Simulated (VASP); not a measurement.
Take InN (wurtzite), against free atoms with fixed spin and no zero-point term, in VASP with PAW potentials, and its cohesive energy.

One run gives 3.65 eV/atom. Which level is it?
A. LDA
B. SCAN
C. PBEsol

B, SCAN.  The others give 4.68 (LDA), 4.07 (PBEsol).

Only levels that ran to the end are used. Left out are those held back, those with too coarse a band path, GW runs whose mesh misses a band edge, hybrids' fits of cells that aren't cubic and levels without matching references; a question may draw on a part of the rest.
